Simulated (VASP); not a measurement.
OSZICAR of a VASP run on IrO2 (rutile):

OSZICAR:
```
       N       E                     dE             d eps       ncg     rms          rms(c)
DAV:   1     0.489042434606E+03    0.48904E+03   -0.21379E+04  4500   0.168E+03
DAV:   2     0.807824049814E+01   -0.48096E+03   -0.47171E+03  4580   0.490E+02
DAV:   3    -0.540269850529E+02   -0.62105E+02   -0.60661E+02  6821   0.169E+02
DAV:   4    -0.564972596301E+02   -0.24703E+01   -0.24488E+01  5488   0.333E+01
DAV:   5    -0.565749323009E+02   -0.77673E-01   -0.77371E-01  6134   0.598E+00    0.541E+01
DAV:   6    -0.496502125817E+02    0.69247E+01   -0.48136E+01  6789   0.634E+01    0.235E+01
DAV:   7    -0.489847799416E+02    0.66543E+00   -0.59800E+00  6833   0.295E+01    0.157E+01
DAV:   8    -0.488159172717E+02    0.16886E+00   -0.55923E-01  7232   0.872E+00    0.775E-01
DAV:   9    -0.488129452353E+02    0.29720E-02   -0.32506E-02  5425   0.130E+00    0.399E-01
DAV:  10    -0.488115495447E+02    0.13957E-02   -0.55362E-03  6319   0.918E-01    0.127E-01
DAV:  11    -0.488114568346E+02    0.92710E-04   -0.94879E-04  6485   0.256E-01    0.390E-02
DAV:  12    -0.488114379018E+02    0.18933E-04   -0.76836E-05  7067   0.109E-01    0.108E-02
DAV:  13    -0.488114379864E+02   -0.84523E-07   -0.61680E-06  5305   0.189E-02    0.318E-03
DAV:  14    -0.488114380382E+02   -0.51873E-07   -0.16100E-07  4290   0.551E-03
   1 F= -.48811438E+02 E0= -.48811438E+02  d E =0.000000E+00
```

Q: Which electronic solver shows in the log?

A: It is blocked Davidson (ALGO = Normal, or the opening steps of other solvers). The INCAR had ALGO = Normal.

Q: Can the final energy be trusted as converged?

A: The calculation finished and met its thresholds. It stopped with EDIFF = 1E-7, NELM = 100 (LDA (Ceperley-Alder, Perdew-Zunger), plane waves, VASP's LDA PAW potentials (set 64)).

The compound is IrO2 in the rutile structure. It was relaxed first.
